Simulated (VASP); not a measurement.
Consider the following.

```
CrTe
1.0
    3.43817     0.00000     0.00000
    0.00000     3.43817     0.00000
    0.00000     0.00000     3.43817
Cr Te
1 1
Direct
  0.00000   0.00000   0.00000
  0.50000   0.50000   0.50000
```
Starting moments (μB, in the order of the record's atoms Cr Te): 3.6 -0.2.

Computed with PBEsol GGA, VASP's PBE PAW potentials (set 64) (plane waves; VASP). Settings: 400 eV cut-off, Gaussian smearing of 0.050 eV, potentials Cr_pv Te.

Question: Give the spin-up energies of bands 5 to 14 at the high-symmetry points, in eV from the Fermi level.

Answer: 
```tsv
band	Γ	X	M	R
5	-2.74	-7.68	-5.68	-5.50
6	-2.74	-2.67	-5.68	-5.50
7	-1.16	-2.67	-3.04	-5.50
8	-1.16	-2.40	-1.64	-0.75
9	-1.16	-1.12	-1.64	-0.75
10	-1.10	-0.75	-0.89	0.66
11	-1.10	2.26	-0.78	0.66
12	-1.10	2.26	0.55	0.66
13	1.85	4.30	1.29	0.98
14	5.75	5.47	6.04	0.98
```

Question: Give the spin-down energies of bands 5 to 14 at the high-symmetry points, in eV from the Fermi level.

Answer: 
```tsv
band	Γ	X	M	R
5	-1.04	-7.21	-5.51	-5.01
6	-1.04	-1.27	-5.51	-5.01
7	-1.04	-1.27	-1.20	-5.01
8	-0.26	0.48	1.12	1.54
9	-0.26	1.99	1.16	1.54
10	1.92	2.63	1.16	1.54
11	1.92	3.89	1.93	2.77
12	1.92	3.89	2.73	2.77
13	3.07	5.13	3.28	3.63
14	6.86	5.46	8.65	3.63
```

It has no gap at this level: it comes out as a metal or semimetal.

The structure was generated: CrTe was put into the CsCl type type (Pm-3m), which need not be its known phase. It was relaxed first, which changed the volume by -13 %.
